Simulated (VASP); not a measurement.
# Ag3W3C2 (an interface model) in VASP: relaxation of the atoms with PBE

Aim: the relaxation of the atoms of Ag3W3C2 (an interface model) with PBE.

Everything below comes from runs of VASP 6.6.1. Logs are shortened: lines on timing, memory, paths and dates and some standing lists are left out, and cuts for length are marked.

### Step 1. Starting point

The cell holds a interface, 8 atoms: a = 2.923 Å, b = 2.923 Å, c = 25.433 Å, α = 90.00°, β = 90.00°, γ = 120.00°.

The cell was built by a generator and needn't be a form met in nature.

### Step 2. Relaxation of the atoms, PBE

File INCAR:

```
ALGO = Normal
DIPOL = 0.5 0.5 0.469
EDIFF = 1E-6
EDIFFG = -0.02
ENCUT = 520
GGA = PE
IBRION = 2
IDIPOL = 3
ISIF = 2
ISMEAR = 1
KPAR = 2
LASPH = True
LCHARG = False
LDIPOL = True
LREAL = False
LWAVE = False
NELM = 120
NSW = 90
PREC = Accurate
SIGMA = 0.1
```

File KPOINTS:

```
k-points
0
Gamma
  13 13 1
```

File POSCAR:

```
Ag3W3C2
1.0
    1.4613884900      2.5311991400      0.0000000000
   -2.9227769700      0.0000000000      0.0000000000
    0.0000000000      0.0000000000     25.4327247600
W C Ag
3 2 3
Selective dynamics
Direct
    0.0000000000      0.0000000000      0.2359165200  F F F
    0.0000000000      0.0000000000      0.3480644400  T T T
    0.0000000000      0.0000000000      0.4602123600  T T T
    0.6666670000      0.3333330000      0.2919904800  T T T
    0.6666670000      0.3333330000      0.4041384000  T T T
    0.0000000000      0.0000000000      0.5781706300  T T T
    0.6666670000      0.3333330000      0.6711270500  T T T
    0.3333330000      0.6666670000      0.7640834800  T T T
```

Potentials or basis: VASP PAW PBE potentials, release 64 (W_sv, C, Ag).

Started as:

```console
> cat potpaw_PBE.64/W_sv/POTCAR potpaw_PBE.64/C/POTCAR potpaw_PBE.64/Ag/POTCAR > POTCAR
> mpirun -np 2 vasp_std > vasp.out
```

OUTCAR:

```text
EDIFF = 1E-6
   EDIFFG = -0.02
   ENCUT = 520
   GGA = PE
   IBRION = 2
   ISIF = 2
   ISMEAR = 1
   LASPH = True
   LREAL = False
   NELM = 120
   NSW = 90
   PREC = Accurate

 ion  position               nearest neighbor table
   1  0.000  0.000  0.236-   4 2.21   4 2.21   4 2.21   2 2.85
   2  0.000  0.000  0.348-   4 2.21   5 2.21   4 2.21   5 2.21   4 2.21   5 2.21   1 2.85   3 2.85

   3  0.000  0.000  0.460-   5 2.21   5 2.21   5 2.21   2 2.85   6 3.00
   4  0.667  0.333  0.292-   1 2.21   2 2.21   1 2.21   2 2.21   1 2.21   2 2.21
   5  0.667  0.333  0.404-   2 2.21   3 2.21   2 2.21   3 2.21   2 2.21   3 2.21
   6  0.000  0.000  0.578-   7 2.90   7 2.90   7 2.90   3 3.00
   7  0.667  0.333  0.671-   6 2.90   8 2.90   8 2.90   6 2.90   6 2.90   8 2.90
   8  0.333  0.667  0.764-   7 2.90   7 2.90   7 2.90

  LATTYP: Found a hexagonal cell.
 ALAT       =     2.9227770023
 C/A-ratio  =     8.7015618161

  Lattice vectors:

 A1 = (   1.4613884900,   2.5311991400,   0.0000000000)
 A2 = (  -2.9227769700,   0.0000000000,   0.0000000000)
 A3 = (   0.0000000000,   0.0000000000,  25.4327247600)

Analysis of symmetry for initial positions (statically):
=====================================================================
 Subroutine PRICEL returns:
 Original cell was already a primitive cell.

 Routine SETGRP: Setting up the symmetry group for a
 hexagonal supercell.

 Subroutine GETGRP returns: Found  6 space group operations
 (whereof  6 operations were pure point group operations)
 out of a pool of 24 trial point group operations.

The static configuration has the point symmetry C_3v.

Analysis of symmetry for dynamics (positions and initial velocities):
=====================================================================
 Subroutine PRICEL returns:
 Original cell was already a primitive cell.

 Routine SETGRP: Setting up the symmetry group for a
 hexagonal supercell.

 Subroutine GETGRP returns: Found  6 space group operations
 (whereof  6 operations were pure point group operations)
 out of a pool of 24 trial point group operations.

The dynamic configuration has the point symmetry C_3v.

Analysis of constrained symmetry for selective dynamics:
=====================================================================
 Subroutine PRICEL returns:
 Original cell was already a primitive cell.

 Routine SETGRP: Setting up the symmetry group for a
 hexagonal supercell.

 Subroutine GETGRP returns: Found  6 space group operations
 (whereof  6 operations were pure point group operations)
 out of a pool of 24 trial point group operations.

The constrained configuration has the point symmetry C_3v.

 Subroutine INISYM returns: Found  6 space group operations
 (whereof  6 operations are pure point group operations),
 and found     1 'primitive' translations

----------------------------------------------------------------------------------------

                                     Primitive cell

  volume of cell :     188.1546

  direct lattice vectors                    reciprocal lattice vectors
     1.461388490  2.531199140  0.000000000     0.000000000  0.395069666  0.000000000
    -2.922776970  0.000000000  0.000000000    -0.342140372  0.197534834  0.000000000
     0.000000000  0.000000000 25.432724760     0.000000000  0.000000000  0.039319421

  length of vectors
     2.922777002  2.922776970 25.432724760     0.395069666  0.395069671  0.039319421

  position of ions in fractional coordinates (direct lattice)
     0.000000000  0.000000000  0.235916520
     0.000000000  0.000000000  0.348064440
     0.000000000  0.000000000  0.460212360
     0.666667000  0.333333000  0.291990480
     0.666667000  0.333333000  0.404138400
     0.000000000  0.000000000  0.578170630
     0.666667000  0.333333000  0.671127050
     0.333333000  0.666667000  0.764083480

  ion indices of the primitive-cell ions
   primitive index   ion index
                 1           1
[... 33 lines left out ...]

 Following reciprocal coordinates:
            Coordinates               Weight
  0.000000  0.000000  0.000000      1.000000
  0.076923  0.000000  0.000000      6.000000
  0.153846  0.000000  0.000000      6.000000
  0.230769  0.000000  0.000000      6.000000
  0.307692  0.000000  0.000000      6.000000
  0.384615  0.000000  0.000000      6.000000
[... 13 lines left out ...]
  0.384615  0.230769  0.000000      6.000000
  0.307692  0.307692  0.000000      6.000000
   k-points           NKPTS =     21   k-points in BZ     NKDIM =     21   number of bands    NBANDS=     49
   number of dos      NEDOS =    301   number of ions     NIONS =      8
   total plane-waves  NPLWV = 110592
   dimension x,y,z NGX =    24 NGY =   24 NGZ =  192
   dimension x,y,z NGXF=    48 NGYF=   48 NGZF=  384
   ions per type =               3   2   3
   NGX,Y,Z   is equivalent  to a cutoff of  13.65, 13.65, 12.55 a.u.
   NGXF,Y,Z  is equivalent  to a cutoff of  27.30, 27.30, 25.10 a.u.
 SYSTEM =  unknown system
   PREC   = accura    normal or accurate (medium, high low for compatibility)
   ISTART =      0    job   : 0-new  1-cont  2-samecut
   ICHARG =      2    charge: 1-file 2-atom 10-const
   ISPIN  =      1    spin polarized calculation?
   LNONCOLLINEAR =      F non collinear calculations
   LSORBIT =      F    spin-orbit coupling
   LASPH  =      T    aspherical Exc in radial PAW
   ENCUT  =  520.0 eV  38.22 Ry    6.18 a.u.   5.43  5.43 47.29*2*pi/ulx,y,z
   NELM   =    120;   NELMIN=  2; NELMDL= -5     # of ELM steps
   EDIFF  = 0.1E-05   stopping-criterion for ELM
   LREAL  =      F    real-space projection
   EDIFFG = -.2E-01   stopping-criterion for IOM
   NSW    =     90    number of steps for IOM
   IBRION =      2    ionic relax: 0-MD 1-quasi-New 2-CG
   NFREE  =      1    steps in history (QN), initial steepest desc. (CG)
   ISIF   =      2    stress and relaxation
   ISYM   =      2    0-nonsym 1-usesym 2-fastsym
   POTIM  = 0.5000    time-step for ionic-motion
   TEBEG  =    0.0;   TEEND  =   0.0 temperature during run
   PSTRESS=    0.0 pullay stress
   NELECT =      83.0000    total number of electrons
   NUPDOWN=      -1.0000    fix difference up-down
   EMIN   =  10.00;   EMAX   =-10.00  energy-range for DOS
   EFERMI =   0.00;   METHOD = LEGACY
   ISMEAR =     1;   SIGMA  =   0.10  broadening in eV -4-tet -1-fermi 0-gaus
   EFERMI_NEDOS =   21; number of points for ismear=-14 and -15
   IALGO  =     38    algorithm
   IMIX   =      4    mixing-type and parameters
     AMIX     =   0.40;   BMIX     =  1.00
     AMIX_MAG =   1.60;   BMIX_MAG =  1.00
  volume/ion in A,a.u.               =      23.52       158.72
  Fermi-wavevector in a.u.,A,eV,Ry     =   1.246223  2.355021 21.130838  1.553073
  Thomas-Fermi vector in A             =   2.380410
   LORBIT       =      0    0 simple, 1 ext, 2 COOP (PROOUT), +10 PAW based schemes
   GGA     = PE    functional components
   LHFCALC =     F    Hartree Fock is set to
   AEXX    =    0.0000 exact exchange contribution
   IVDW    =     0    specifies the selected vdW correction
   LEPSILON=     F    determine dielectric tensor
   LRPA    =     F    only Hartree local field effects (RPA)
 conjugate gradient relaxation of ions
 non-spin polarized calculation
 Methfessel and Paxton  Order N= 1 SIGMA  =   0.10
  energy-cutoff  :      520.00
  volume of cell :      188.15
 maximum number of plane-waves:      5163
 NGX is ok and might be reduce to    24
   NGX = 11   NGY = 11   NGZ = 95

--------------------------------------- Ionic step        1  -------------------------------------------

 number of electron      83.0000015 magnetization

 Free energy of the ion-electron system (eV)
  ---------------------------------------------------
  ext. energy  EPLUGINS =         0.00000000
  ---------------------------------------------------
  free energy    TOTEN  =       -62.74227593 eV

  energy without entropy =      -62.74170016  energy(sigma->0) =      -62.74208400

------------------------ aborting loop because EDIFF is reached ----------------------------------------

  FORCE on cell =-STRESS in cart. coord.  units (eV):
  Direction    XX          YY          ZZ          XY          YZ          ZX
  --------------------------------------------------------------------------------------
  -------------------------------------------------------------------------------------
  Total       -6.1883640     -6.1883641     -4.3369135     -0.0000000      0.0000000      0.0000000
  in kB      -52.6952597    -52.6952611    -36.9297576     -0.0000001      0.0000000      0.0000000
  external PRESSURE =     -47.4400928 kB  Pullay stress =       0.0000000 kB
[... 107 lines left out ...]
  FREE ENERGIE OF THE ION-ELECTRON SYSTEM (eV)
  ---------------------------------------------------
  free  energy   TOTEN  =       -62.7866147746 eV

  energy  without entropy=      -62.7853007117  energy(sigma->0) =      -62.78617675

 dipolmoment           0.000000      0.000000      0.009141 electrons x Angstroem

[... ionic steps 4 to 23 ...]

--------------------------------------- Ionic step       24  -------------------------------------------

 number of electron      83.0000011 magnetization

------------------------ aborting loop because EDIFF is reached ----------------------------------------
[... 79 lines left out ...]
--------------------------------------- Ionic step       26  -------------------------------------------

 number of electron      83.0000011 magnetization

 dipolmoment           0.000000      0.000000     -0.015373 electrons x Angstroem

 Free energy of the ion-electron system (eV)
  ---------------------------------------------------
  ext. energy  EPLUGINS =         0.00000000
  ---------------------------------------------------
  free energy    TOTEN  =       -62.85576806 eV

  energy without entropy =      -62.85501424  energy(sigma->0) =      -62.85551679

 E-fermi :   3.9050     XC(G=0):  -8.4816

 val. band max:        3.8993005353   @ k =   0.2308   0.0769   0.0000
 cond. band min:       3.9514418100   @ k =   0.1538   0.0000   0.0000
 fundamental gap:      0.0521412747
 Fermi energy:         3.9050198249

 k-point     1 :       0.0000    0.0000    0.0000
  band No.  band energies     occupation
      1     -70.5965      2.00000
      2     -70.3161      2.00000
      3     -70.3044      2.00000
      4     -35.1741      2.00000
      5     -34.7476      2.00000
      6     -34.5509      2.00000
[... 1081 lines left out ...]
     48       7.8932      0.00000
     49       8.1455      0.00000

------------------------ aborting loop because EDIFF is reached ----------------------------------------

 vacuum level on the upper side and lower side of the slab       (xc-potential included)        -0.572        -0.076

  FORCE on cell =-STRESS in cart. coord.  units (eV):
  Direction    XX          YY          ZZ          XY          YZ          ZX
  --------------------------------------------------------------------------------------
  -------------------------------------------------------------------------------------
  Total       -5.3796434     -5.3796436     -0.0941425     -0.0000000     -0.0000000      0.0000000
  in kB      -45.8088292    -45.8088305     -0.8016440     -0.0000001     -0.0000000      0.0000000
  external PRESSURE =     -30.8064346 kB  Pullay stress =       0.0000000 kB
[... 23 lines left out ...]
  FREE ENERGIE OF THE ION-ELECTRON SYSTEM (eV)
  ---------------------------------------------------
  free  energy   TOTEN  =       -62.8557680576 eV

  energy  without entropy=      -62.8550142404  energy(sigma->0) =      -62.85551679

 reached required accuracy - stopping structural energy minimisation

 vacuum level on the upper side and lower side of the slab         7.965         8.471
```

Wall time 29 min (2 MPI ranks of Intel Xeon 6975P-C (Granite Rapids), shared host); peak memory 0.45 GiB.

What came out:

```
Free energy               : -62.8558 eV
Energy gained by relaxing : 14.2 meV/atom
Ionic steps               : 26
Band gap on the k mesh    : none (metal or under the smearing width)
```

The path:
```
step  energy change (eV)  largest force (eV/Å)  pressure (GPa)
   1              0.0000                1.1187           -4.74
   2             -0.0436                0.7364           -4.50
   3             -0.0443                0.6740           -4.44
   4             -0.0585                0.4889           -4.59
   5             -0.0648                0.3945           -4.74
   6             -0.0751                0.3044           -4.65
   7             -0.0838                0.3504           -4.45
   8             -0.0894                0.3413           -4.31
   9             -0.0896                0.3371           -4.28
  10             -0.0915                0.3207           -4.22
  11             -0.0949                0.2683           -4.02
  12             -0.0953                0.2463           -3.94
  13             -0.0970                0.1616           -3.91
  14             -0.0984                0.1618           -3.85
  15             -0.1004                0.1530           -3.77
  16             -0.1024                0.2332           -3.60
  17             -0.1038                0.2204           -3.57
  18             -0.1072                0.1793           -3.48
  19             -0.1112                0.1005           -3.31
  20             -0.1068                0.2423           -2.90
  21             -0.1117                0.0898           -3.22
  22             -0.1126                0.0717           -3.14
  23             -0.1128                0.0697           -3.10
  24             -0.1132                0.0409           -3.10
  25             -0.1133                0.0638           -3.09
  26             -0.1135                0.0095           -3.08
```

Final structure:
```
CELL_PARAMETERS angstrom
1.46139 2.53120 0.00000
-2.92278 0.00000 0.00000
0.00000 0.00000 25.43272
ATOMIC_POSITIONS crystal
W 0.00000 0.00000 0.23592
W 0.00000 0.00000 0.34604
W 0.00000 0.00000 0.45671
C 0.66667 0.33333 0.28934
C 0.66667 0.33333 0.40268
Ag 0.00000 0.00000 0.56685
Ag 0.66667 0.33333 0.66244
Ag 0.33333 0.66667 0.75669
```

The run has no spin-orbit coupling, so splittings on W are missing.
